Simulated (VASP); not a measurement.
# ZnO (zincite) with r2SCAN + rVV10: from relaxation to properties, part 2 of 7

How well does r2SCAN + rVV10 reproduce what experiment finds for ZnO (zincite)? The cell is relaxed first, and properties follow on it. Left out of this account: 1 further run (core levels: core levels are not valid at this level). The start is a cell from a database of measured crystal structures.

VASP 6.6.1, plane waves and PAW; the level of theory is named at each step.

So far: The structure; Relaxing cell and atoms (r2SCAN + rVV10).

### Step 2. Relaxing cell and atoms (r2SCAN + rVV10) (continued)

Level of this step: r2SCAN with rVV10; plane waves and PAW (Zn, O) (VASP).

Parts of OUTCAR (step 2):

```text
ion  position               nearest neighbor table
   1  0.333  0.667  0.500-   4 1.97   3 1.98   3 1.98   3 1.98
   2  0.667  0.333  0.000-   3 1.97   4 1.98   4 1.98   4 1.98
   3  0.667  0.333  0.379-   2 1.97   1 1.98   1 1.98   1 1.98
   4  0.333  0.667  0.879-   1 1.97   2 1.98   2 1.98   2 1.98

  LATTYP: Found a hexagonal cell.
 ALAT       =     3.2493080000
 C/A-ratio  =     1.6020977390

 Subroutine GETGRP returns: Found 12 space group operations
 (whereof  6 operations were pure point group operations)

The static configuration has the point symmetry C_3v.
 The point group associated with its full space group is C_6v.

 Found     30 irreducible k-points:

   k-points           NKPTS =     30   k-points in BZ     NKDIM =     30   number of bands    NBANDS=     24

   dimension x,y,z NGX =    24 NGY =   24 NGZ =   40
   dimension x,y,z NGXF=    48 NGYF=   48 NGZF=   80

   ENCUT  =  520.0 eV  38.22 Ry    6.18 a.u.   6.04  6.04  9.68*2*pi/ulx,y,z

   NELECT =      36.0000    total number of electrons

 k-points in reciprocal lattice and weights: Automatic mesh
   0.00000000  0.00000000  0.00000000       0.003
   0.12500000  0.00000000  0.00000000       0.019
   0.25000000  0.00000000  0.00000000       0.019
   0.37500000  0.00000000  0.00000000       0.019
   0.50000000  0.00000000  0.00000000       0.009
   0.12500000  0.12500000  0.00000000       0.019
   0.25000000  0.12500000  0.00000000       0.038
   0.37500000  0.12500000  0.00000000       0.038
   0.25000000  0.25000000  0.00000000       0.019
[...]
0.25000000  0.25000000  0.40000000       0.038
   0.37500000  0.25000000  0.40000000       0.038

 average (electrostatic) potential at core
       1 -41.2522       2 -41.2522       3 -76.8594       4 -76.8594

 E-fermi :   1.1687

 k-point     1 :       0.0000    0.0000    0.0000
  band No.  band energies     occupation
    ...
     14       0.1065      2.00000
     15       0.1065      2.00000
     16       0.8232      2.00000
     17       0.9234      2.00000
     18       0.9235      2.00000
     19       2.1034      0.00000
     20       6.7590      0.00000
     21       9.7042      0.00000
     22      14.6223      0.00000
     23      14.6225      0.00000
    ...

 k-point     2 :       0.1250    0.0000    0.0000
  band No.  band energies     occupation
    ...
     14      -0.4437      2.00000
     15      -0.1058      2.00000
     16       0.1663      2.00000
     17       0.7165      2.00000
     18       0.8076      2.00000
     19       3.0772      0.00000
     20       7.4020      0.00000
     21       9.6771      0.00000
     22      13.1032      0.00000
     23      14.7970      0.00000
    ...

 k-point     3 :       0.2500    0.0000    0.0000
  band No.  band energies     occupation
    ...
     14      -1.6040      2.00000
     15      -0.7829      2.00000
     16      -0.6210      2.00000
     17       0.3916      2.00000
     18       0.5103      2.00000
     19       4.6058      0.00000
     20       8.6410      0.00000
     21       9.5757      0.00000
     22      11.1920      0.00000
     23      13.3516      0.00000
    ...

  Total        0.0228173      0.0228173      0.0132228      0.0000000      0.0000000     -0.0000000
  in kB        0.7753936      0.7753936      0.4493477      0.0000000      0.0000000     -0.0000000
  external PRESSURE =       0.6667116 kB  Pullay stress =       0.0000000 kB

  energy-cutoff  :      520.00
  volume of cell :       47.15
      direct lattice vectors                 reciprocal lattice vectors
     3.233580729 -0.000000000 -0.000000000     0.309254688  0.178548277  0.000000000
    -1.616790364  2.800363056  0.000000000     0.000000000  0.357096555 -0.000000000
    -0.000000000  0.000000000  5.206596598     0.000000000 -0.000000000  0.192064044

 POSITION                                       TOTAL-FORCE (eV/Angst)
 -----------------------------------------------------------------------------------
     -0.00000      1.86691      2.60033        -0.000000     -0.000000      0.006538
      1.61679      0.93345      5.20363        -0.000000      0.000000      0.006538
      1.61679      0.93345      1.97632         0.000000     -0.000000     -0.006538
     -0.00000      1.86691      4.57962         0.000000     -0.000000     -0.006538
 -----------------------------------------------------------------------------------
    total drift:                                0.000001      0.000001     -0.066745

  FREE ENERGIE OF THE ION-ELECTRON SYSTEM (eV)
  ---------------------------------------------------
  free  energy   TOTEN  =       -35.2507072587 eV

  energy  without entropy=      -35.2507072587  energy(sigma->0) =      -35.25070726

 reached required accuracy - stopping structural energy minimisation

 total charge
# of ion       s       p       d       tot
------------------------------------------
    1        0.439   0.489   9.923  10.851
    2        0.439   0.489   9.923  10.851
    3        1.552   3.486   0.000   5.038
    4        1.552   3.486   0.000   5.038
--------------------------------------------------
tot          3.982   7.951  19.845  31.779

[... 3 further parts left out ...]
```

The gap is read on the k-mesh alone, so it is an upper bound where the band edges lie off the mesh. The PAW data sets were made with PBE, which is usual practice but a small mismatch for other functionals. The run keeps the 12 symmetry operations of its start, so it cannot find a distortion of lower symmetry.

The steps of the relaxation:

```
step  energy less that of the first step (eV)  largest force (eV/Å)  pressure (GPa)  volume (Å³)
   1                                   0.0000                0.0858           -1.46        47.60
   2                                  -0.0028                0.0394            1.02        46.85
   3                                  -0.0037                0.0015            0.29        47.09
   4                                  -0.0037                0.0089            0.05        47.14
   5                                  -0.0037                0.0071            0.06        47.13
   6                                  -0.0037                0.0046            0.10        47.11
   7                                  -0.0037                0.0065            0.07        47.15
```

```
conventional cell, symmetrised  before  after  change
                         a (Å)   3.249  3.234  -0.5 %
                         b (Å)   3.249  3.234  -0.5 %
                         c (Å)   5.206  5.207  +0.0 %
              volume (Å³/atom)   11.90  11.79  -0.9 %
```

Final coordinates:

```xyz
4
Lattice="3.2336 0.0000 0.0000 -1.6168 2.8004 0.0000 0.0000 0.0000 5.2066" Properties=species:S:1:pos:R:3 pbc="T T T"
Zn    0.0000    1.8669    2.6003
Zn    1.6168    0.9335   -0.0030
O     1.6168    0.9335    1.9763
O     0.0000    1.8669    4.5796
```

Numbers from this step:

- electrons: 36
- bands: 24
- irreducible k-points: 30
- symmetry operations: 12
- free energy (TOTEN): -35.25 eV
- Fermi energy: 1.169 eV
- pressure: 0.06667 GPa
- metallic: no
- valence top at k: 0, 0, 0
- conduction bottom at k: 0, 0, 0
- least direct gap at k: 0, 0, 0
- SCF cycles over all ionic steps: 54
- gap on the k-mesh: 1.180 eV
- least direct gap on the k-mesh: 1.180 eV

It ends with a largest force of 0.007 eV/Å and a pressure of 0.07 GPa. The volume lies -0.9 % from that of the database's start, which holds the thermal and zero-point expansion of its experiment.

### Step 3. Density, ELF and potential (r2SCAN + rVV10)

A single point on the relaxed cell gives a clean self-consistent state, with density, ELF and potential written out.

File INCAR:

```
SYSTEM = ZnO
PREC = Accurate
ENCUT = 520
EDIFF = 1E-06
NELM = 100
ISMEAR = 0
SIGMA = 0.05
LREAL = .FALSE.
ALGO = Normal
METAGGA = R2SCAN
LUSE_VDW = .TRUE.
IVDW_NL = 2
BPARAM = 11.95
CPARAM = 0.0093
LASPH = .TRUE.
NBANDS = 24
LORBIT = 11
LWAVE = .FALSE.
LCHARG = .TRUE.
ISIF = 2
LELF = .TRUE.
LVHAR = .TRUE.
```

File POSCAR:

```
ZnO
1.0
    3.2335807289      0.0000000000      0.0000000000
   -1.6167903645      2.8003630564      0.0000000000
    0.0000000000      0.0000000000      5.2065965983
Zn O
2 2
Direct
    0.3333333333      0.6666666667      0.4994298289
    0.6666666667      0.3333333333      0.9994298289
    0.6666666667      0.3333333333      0.3795801711
    0.3333333333      0.6666666667      0.8795801711
```

File KPOINTS:

```
Automatic mesh
0
Gamma
8 8 5
0 0 0
```

Potentials, in the order of the species: Zn and O (PBE family, release 64).

Launch:

```sh
mpirun -np 4 vasp_std
```

Output:

```text
[banner, memory and clock lines left out]
running    4 mpi-ranks, on    1 nodes
 distrk:  each k-point on    4 cores,    1 groups
 distr:  one band on    1 cores,    4 groups

 POSCAR found type information on POSCAR ZnO
 POSCAR found :  2 types and       4 ions
 [... a notice as in an earlier step ...]

 [... a notice as in an earlier step ...]

 LDA part: xc-table for (None), standard interpolation
 POSCAR, INCAR and KPOINTS ok, starting setup
 FFT: planning ... GRIDC
 FFT: planning ... GRID_SOFT
 FFT: planning ... GRID
 WAVECAR not read
 entering main loop
       N       E                     dE             d eps       ncg     rms          rms(c)
Total rVV10 correction in eV:      0.9957167    37.3237487
DAV:   1     0.265038809422E+03    0.26504E+03   -0.19119E+04  1456   0.224E+03
DAV:   2    -0.169744240398E+02   -0.28201E+03   -0.26799E+03  1544   0.431E+02
DAV:   3    -0.450422709019E+02   -0.28068E+02   -0.27850E+02  1656   0.144E+02
DAV:   4    -0.454728981307E+02   -0.43063E+00   -0.43039E+00  1656   0.188E+01
DAV:   5    -0.454753043628E+02   -0.24062E-02   -0.24062E-02  1672   0.135E+00    0.144E+01
Total rVV10 correction in eV:      1.0360149    37.3237503
DAV:   6    -0.349355382895E+02    0.10540E+02   -0.53450E+00  2032   0.704E+01    0.103E+01
Total rVV10 correction in eV:      1.0550112    37.3237502
DAV:   7    -0.352709510801E+02   -0.33541E+00   -0.48634E+00  1440   0.206E+01    0.523E+00
Total rVV10 correction in eV:      1.0497396    37.3237502
DAV:   8    -0.352836698847E+02   -0.12719E-01   -0.58103E-01  2192   0.941E+00    0.285E+00
Total rVV10 correction in eV:      1.0642734    37.3237502
DAV:   9    -0.352530571027E+02    0.30613E-01   -0.12737E-01  1600   0.351E+00    0.522E-01
Total rVV10 correction in eV:      1.0652675    37.3237502
DAV:  10    -0.352499191692E+02    0.31379E-02   -0.35124E-02  2224   0.264E+00    0.162E-01
Total rVV10 correction in eV:      1.0648360    37.3237502
DAV:  11    -0.352502893228E+02   -0.37015E-03   -0.75764E-03  1552   0.790E-01    0.393E-02
Total rVV10 correction in eV:      1.0650192    37.3237502
DAV:  12    -0.352502611022E+02    0.28221E-04   -0.15940E-04  1616   0.148E-01    0.346E-02
Total rVV10 correction in eV:      1.0652326    37.3237502
DAV:  13    -0.352502220610E+02    0.39041E-04   -0.88013E-05  1912   0.126E-01    0.510E-03
Total rVV10 correction in eV:      1.0653060    37.3237502
DAV:  14    -0.352502221474E+02   -0.86383E-07   -0.13828E-05  1712   0.345E-02    0.130E-02
Total rVV10 correction in eV:      1.0652936    37.3237502
DAV:  15    -0.352502240827E+02   -0.19353E-05   -0.55765E-06  1464   0.206E-02    0.402E-03
Total rVV10 correction in eV:      1.0652965    37.3237502
DAV:  16    -0.352502233121E+02    0.77060E-06   -0.61049E-07   880   0.128E-02
Total rVV10 correction in eV:      1.0652885    37.3237502
Total rVV10 correction in eV:      1.0652976    37.3237502
   1 F= -.35250223E+02 E0= -.35250223E+02  d E =-.621760E-14
```

The job ended after 57 s (4 MPI ranks of AMD EPYC 7R43, shared host; peak memory 0.57 GiB).

From OUTCAR (step 3):

```text
  LATTYP: Found a hexagonal cell.
 ALAT       =     3.2335807289
 C/A-ratio  =     1.6101644075

 Found     30 irreducible k-points:

   ENCUT  =  520.0 eV  38.22 Ry    6.18 a.u.   6.01  6.01  9.68*2*pi/ulx,y,z

   NELECT =      36.0000    total number of electrons

 E-fermi :   1.1690

 k-point     1 :       0.0000    0.0000    0.0000
  band No.  band energies     occupation
    ...
     14       0.1067      2.00000
     15       0.1067      2.00000
     16       0.8234      2.00000
     17       0.9236      2.00000
     18       0.9237      2.00000
     19       2.1035      0.00000
     20       6.7590      0.00000
     21       9.7043      0.00000
     22      14.6223      0.00000
     23      14.6225      0.00000
    ...

 k-point     2 :       0.1250    0.0000    0.0000
  band No.  band energies     occupation
    ...
     14      -0.4435      2.00000
     15      -0.1056      2.00000
     16       0.1665      2.00000
     17       0.7167      2.00000
     18       0.8078      2.00000
     19       3.0772      0.00000
     20       7.4020      0.00000
     21       9.6772      0.00000
     22      13.1032      0.00000
     23      14.7970      0.00000
    ...

  Total       -0.0044353     -0.0044353     -0.0120444      0.0000000      0.0000000      0.0000000
  in kB       -0.1507225     -0.1507225     -0.4093024      0.0000000      0.0000000      0.0000000
  external PRESSURE =      -0.2369158 kB  Pullay stress =       0.0000000 kB

  energy-cutoff  :      520.00
  volume of cell :       47.15
      direct lattice vectors                 reciprocal lattice vectors
     3.233580729  0.000000000  0.000000000     0.309254688  0.178548277  0.000000000
    -1.616790364  2.800363056  0.000000000     0.000000000  0.357096555  0.000000000
     0.000000000  0.000000000  5.206596598     0.000000000  0.000000000  0.192064044

 POSITION                                       TOTAL-FORCE (eV/Angst)
 -----------------------------------------------------------------------------------
     -0.00000      1.86691      2.60033         0.000000      0.000000      0.007276
      1.61679      0.93345      5.20363         0.000000     -0.000000      0.007276
      1.61679      0.93345      1.97632         0.000000     -0.000000     -0.007276
     -0.00000      1.86691      4.57962        -0.000000      0.000000     -0.007276
 -----------------------------------------------------------------------------------
    total drift:                                0.000001      0.000001     -0.068548

  FREE ENERGIE OF THE ION-ELECTRON SYSTEM (eV)
  ---------------------------------------------------
  free  energy   TOTEN  =       -35.2502233121 eV

  energy  without entropy=      -35.2502233121  energy(sigma->0) =      -35.25022331

 total charge
# of ion       s       p       d       tot
------------------------------------------
    1        0.439   0.489   9.923  10.851
    2        0.439   0.489   9.923  10.851
    3        1.552   3.486   0.000   5.038
    4        1.552   3.486   0.000   5.038
--------------------------------------------------
tot          3.983   7.951  19.845  31.779

[... 5 parts as in an earlier step ...]

[... 6 further parts left out ...]
```

Numbers from this step:

* SCF cycles: 16
* pressure: -0.02369 GPa

Valence electrons inside each PAW sphere by angular momentum. Sphere charges, by row:

```
atom  s (e)  p (e)  d (e)  tot (e)
 Zn1  0.439  0.489  9.923    10.85
 Zn2  0.439  0.489  9.923    10.85
  O3  1.552  3.486      0    5.038
  O4  1.552  3.486      0    5.038
```

Electrostatic potential energy in the ac plane at fractional y = 0.333, with atoms of Zn and O within 0.2 Å of it. With pseudopotentials it is smooth inside the atoms' cores, unlike the true potential.

Ten even steps from '_' (-46 eV) to '@' (4 eV):
```
@@@@@@@@@@@@%%######%%%%%%%%######
@@@@@@@@@@@@@@########%%%%######%%
@@@@@@@@@@@@@@%%################%%
@@@@@@@@@@@@@@@@%%############%%@@
@@@@@@@@@@@@@@@@@@%%%%%%%%%%%%@@@@
@@@@@@@@@@@@@@@@@@@@@@@@@@@@@@@@@@
@@@@@@@@@@@@@@@@@@@@@@@@@@@@@@@@@@
@@@@@@@@@@@@@@@@@@@@@@@@@@@@@@@@@@
@@@@@@@@@@@@@@@@@@@@@@@@@@@@@@@@@@
@@@@@@@@@@@@@@@@@@@@@@@@@@@@@@@@@@
@@%%%%%%%%@@@@@@@@@@@@@@@@@@@@@@@@
@@%%%%%%%%%%@@@@@@@@@@@@@@@@@@@@@@
%%%%%%##%%%%@@@@@@@@@@@@@@@@@@@@@@
%%%%%%##%%%%@@@@@@%%++--==**%%@@@@
@@%%%%%%%%%%@@@@%%==______..**@@@@
@@@@%%%%%%@@@@@@##..________--%%@@
@@@@@@@@@@@@@@@@##__________::%%@@
@@@@@@@@@@@@@@@@%%::________==%%@@
@@@@@@@@@@@@@@@@@@**::____--##@@@@
@@@@@@@@@@@@@@@@@@@@%%**##%%@@@@@@
@@@@@@@@@@@@@@@@@@@@@@%%%%@@@@@@@@
@@@@@@@@@@@@@@@@@@%%%%%%%%%%@@@@@@
@@@@@@@@@@@@@@@@%%############%%@@
@@@@@@@@@@@@@@%%################%%
@@@@@@@@@@@@%%########%%%%######%%
@@@@@@@@@@@@%%######%%%%%%%%######
%%@@@@@@@@@@%%####%%%%%%%%%%######
```
Columns run along a (3.2 Å; values clipped at the 3rd and 97th percentile), rows up along c (5.2 Å). Atoms in or near the plane, at fractional coordinates: Zn at (0.67, 0.00), O at (0.67, 0.38).

ELF in the ac plane at fractional y = 0.333, with atoms of Zn and O within 0.2 Å of it. It is the smooth field of the valence electrons, not physical close to the nuclei.

Ten even steps from '_' (0.00) to '@' (0.84):
```
..--++++++--......____________....
::++******==::....__________......
--++####**++::........____........
--++**##**++--....::::::::::......
--++******++--........::::......::
--==++++====::....................
::::------::....________________..
..............____________________
__..........______________________
............______..........______
..................::--====--::....
....::::::....::--++**####**++--..
....::::::....--**%%@@@@@@%%##++::
......::....::++%%@@@@@@@@@@@@##--
::..........--**@@@@@@%%%%@@@@%%++
::..........==##@@@@##++**%%@@@@**
--........::==%%@@@@##==++##@@@@##
==....__..::++%%@@@@%%####%%@@@@##
--..______::==##@@@@@@@@@@@@@@%%**
::..______..--++##@@@@@@@@@@%%##==
..__________..--==****####**++==::
____________......::::::::::::....
____________......................
..________......::....____........
..............::..__________..::..
....::::::....::..____________....
..::====--::......____________....
```
Columns run along a (3.2 Å), rows up along c (5.2 Å). Atoms in or near the plane, at fractional coordinates: Zn at (0.67, 0.00), O at (0.67, 0.38).

Valence density in the ac plane at fractional y = 0.333, with atoms of Zn and O within 0.2 Å of it. It is the smooth field of the valence electrons, not physical close to the nuclei.

Ten steps, logarithmic in the rise over the least value, from '_' (0 e/Å³) to '@' (19 e/Å³):
```
............::::++##@@@@@@%%##==::
..::::::::::::::==**##%%%%##++--::
..::::::::::..::::==++****++--::..
....::::::........::------::::....
..................................
............______________________
____......________________________
__________________________________
__________________________________
__________________________________
__..........______..........______
....................::::::::......
......::........::----------::::..
......::......::--==++++++==--::::
............::::==++**####**++--::
............::--==**########++==::
............::--==**##%%####++==::
..________....::==++######**++--::
..__________..::--==******++==--::
____________....::--========--::..
______________....::--------::....
______________....::::::::::::..__
______________....::------::::..__
______________..::==++****++--::..
..__________..::==**##%%%%##++--..
......__......::++##@@@@@@%%**==::
..............--++%%@@@@@@@@##==::
```
Columns run along a (3.2 Å), rows up along c (5.2 Å). Atoms in or near the plane, at fractional coordinates: Zn at (0.67, 0.00), O at (0.67, 0.38).

In this run the pressure is -0.02 GPa, small enough to go on.

(Part 2 of 7 ends here.)

[Lines on the potential files, build, host, timing and source positions are cut from VASP's logs without a mark.]

[Logs are printed without paths, hosts, clocks, repeated set-up lines and the standing remarks that a program may print on its own settings, such as how far it seeks lower states.]

[Hosts, paths, dates, database ids (printed as entryN), source tags and the programs' standing remarks are cut or masked in the printed files.]

[A measured line is paired with the nearest computed mode of its activity, which favours agreement.]

[In band tables of VASP the shares of atoms and orbitals are scaled to a sum of 1 inside the atoms' spheres.]
